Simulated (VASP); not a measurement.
An input for Quantum ESPRESSO's pw.x (written as the equivalent of a VASP run, and not itself run):

```
&CONTROL
  calculation = 'vc-relax'
  pseudo_dir = './pseudo'
  outdir = './out'
  tprnfor = .true.
  tstress = .true.
  nstep = 60
  forc_conv_thr = 0.00078
/
&SYSTEM
  ibrav = 0
  nat = 8
  ntyp = 3
  ecutwfc = 82
  occupations = 'smearing'
  smearing = 'gaussian'
  degauss = 0.003675
  input_dft = 'pbe'
/
&ELECTRONS
  conv_thr = 7.3e-08
  electron_maxstep = 100
/
&IONS
/
&CELL
/
ATOMIC_SPECIES
  Ag 107.868 Ag.upf
  Ga 69.723 Ga.upf
  S 32.060 S.upf
CELL_PARAMETERS angstrom
    -2.8982820    2.8982820    5.2461151
     2.8982820   -2.8982820    5.2461151
     2.8982820    2.8982820   -5.2461151
ATOMIC_POSITIONS crystal
  Ag   1.0000000  0.0000000  0.0000000
  Ag   0.7500000  0.2500000  0.5000000
  Ga   0.5000000  0.5000000  0.0000000
  Ga   0.2500000  0.7500000  0.5000000
  S    0.3750000  0.4108668  0.5358668
  S    0.5891332  0.1250000  0.9641332
  S    0.8750000  0.8391332  0.4641332
  S    0.1608668  0.6250000  0.0358668
K_POINTS automatic
  5 5 5 0 0 0
```

### Question
Write the VASP files for the same calculation (PBE).

### Answer
This is not unique; one that fits is 
### KPOINTS
```
K-points
0
Gamma
 5 5 5
0 0 0
```

**INCAR**
```
NSW=60
LMAXMIX=4   # l cut-off of mixed one-centre charges
NELM=100   # most electronic steps
LASPH=.True.
EDIFF=1E-6   # SCF stop (eV)
LCHARG=.False.
ENCUT=400   # plane-wave cut-off (eV)
ISIF=3
EDIFFG=-0.02
ISMEAR=0
LWAVE=.False.
SYSTEM=GaAgS2
SIGMA=0.05
GGA=PE   # PBE
IBRION=2   # conjugate gradients
LREAL=.False.   # projection in real space or not
PREC=Accurate
ALGO=Normal
```

**POSCAR**
```
GaAgS2
1
   -2.8982819720     2.8982819720     5.2461150795
    2.8982819720    -2.8982819720     5.2461150795
    2.8982819720     2.8982819720    -5.2461150795
Ag Ga S
2 2 4
Direct
  1.0000000000   0.0000000000   0.0000000000
  0.7500000000   0.2500000000   0.5000000000
  0.5000000000   0.5000000000   0.0000000000
  0.2500000000   0.7500000000   0.5000000000
  0.3750000000   0.4108667861   0.5358667861
  0.5891332139   0.1250000000   0.9641332139
  0.8750000000   0.8391332139   0.4641332139
  0.1608667861   0.6250000000   0.0358667861
```

POTCAR, in this order: Ag Ga_d S (PBE.64 set). Program: vasp_std.

Limits of the translation: the potentials are each code's own (VASP's PAW set, PseudoDojo norm-conserving files in pw.x), so ENCUT and ecutwfc are chosen apart and not converted; conv_thr bounds pw.x's estimated SCF error, while EDIFF bounds the energy change between steps; forc_conv_thr acts on force components and is met together with etot_conv_thr.

The structure comes from a measured GaAgS2 entry (I-42d) of the Crystallography Open Database, whose conditions weren't checked. This run relaxes it. Symmetry was kept, so distortions that lower it aren't found. The start is the result of an earlier pass.
